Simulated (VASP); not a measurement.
Output of a VASP run:

File OSZICAR:
```
       N       E                     dE             d eps       ncg     rms          rms(c)
DAV:   1     0.718173138873E+01    0.71817E+01   -0.42186E+03   560   0.923E+02
DAV:   2    -0.162332240186E+02   -0.23415E+02   -0.22496E+02   936   0.132E+02
DAV:   3    -0.166315135910E+02   -0.39829E+00   -0.39829E+00   664   0.174E+01
DAV:   4    -0.166329234439E+02   -0.14099E-02   -0.14099E-02   880   0.106E+00
DAV:   5    -0.166329255564E+02   -0.21125E-05   -0.21125E-05   680   0.237E-02    0.558E+00
DAV:   6    -0.155895465072E+02    0.10434E+01   -0.42956E+00   568   0.117E+01    0.226E+00
DAV:   7    -0.155609418208E+02    0.28605E-01   -0.20087E-01   832   0.324E+00    0.130E+00
DAV:   8    -0.155603080364E+02    0.63378E-03   -0.76662E-03   560   0.113E+00    0.200E-01
DAV:   9    -0.155603100758E+02   -0.20394E-05   -0.55816E-05   952   0.838E-02    0.164E-01
DAV:  10    -0.155603623072E+02   -0.52231E-04   -0.33160E-04   616   0.123E-01    0.208E-02
DAV:  11    -0.155603528652E+02    0.94420E-05   -0.36646E-05   624   0.378E-02    0.820E-03
DAV:  12    -0.155603524698E+02    0.39547E-06   -0.58350E-06   728   0.173E-02    0.134E-03
DAV:  13    -0.155603525496E+02   -0.79820E-07   -0.41299E-08   536   0.240E-03
   1 F= -.15560353E+02 E0= -.15560353E+02  d E =-.279967E-16
```

File OUTCAR:
```
------------------------ aborting loop because EDIFF is reached ----------------------------------------
  FORCE on cell =-STRESS in cart. coord.  units (eV):
  Direction    XX          YY          ZZ          XY          YZ          ZX
  --------------------------------------------------------------------------------------
  Total        0.7851014      0.7851014      0.7851014     -0.0000000     -0.0000000      0.0000000
  in kB       63.2490109     63.2490109     63.2490109     -0.0000000     -0.0000000      0.0000000
  external PRESSURE =      63.2490109 kB  Pullay stress =       0.0000000 kB
  volume of cell :       19.89
      direct lattice vectors                 reciprocal lattice vectors
     0.000000000  2.150391515  2.150391515    -0.232515798  0.232515798  0.232515798
     2.150391515  0.000000000  2.150391515     0.232515798 -0.232515798  0.232515798
     2.150391515  2.150391515  0.000000000     0.232515798  0.232515798 -0.232515798
  FREE ENERGIE OF THE ION-ELECTRON SYSTEM (eV)
  ---------------------------------------------------
  free  energy   TOTEN  =       -15.5603525496 eV

  energy  without entropy=      -15.5603525496  energy(sigma->0) =      -15.56035255
```
(Selected blocks of OUTCAR.)

### POSCAR
```
Be2C
1
    0.0000000000     2.1503915151     2.1503915151
    2.1503915151     0.0000000000     2.1503915151
    2.1503915151     2.1503915151     0.0000000000
Be C
2 1
Direct
  0.2500000000   0.2500000000   0.2500000000
  0.7500000000   0.7500000000   0.7500000000
  0.0000000000   0.0000000000   0.0000000000
```

Q: Write an INCAR and KPOINTS that could have produced this output.

A: Several could match; the one computed here: the input of the run itself, vdW-DF-cx, plane waves, VASP's PBE PAW potentials (set 64).

### KPOINTS
```
Automatic mesh
0
Gamma
9 9 9
0 0 0
```

INCAR:
```
AGGAC=0.0
ALGO=Normal
EDIFF=1E-7
ENCUT=520
GGA=CX
ISIF=2
ISMEAR=0
LASPH=T
LCHARG=F
LREAL=F
LUSE_VDW=T
LWAVE=F
NELM=100
PREC=Accurate
SIGMA=0.05
SYSTEM=Be2C
```

POTCAR, in this order: Be C (PBE.64 set). Program: vasp_std.

The compound is Be2C in the antifluorite structure. This cell is one point of a volume scan, at 0.97 of the reference volume.
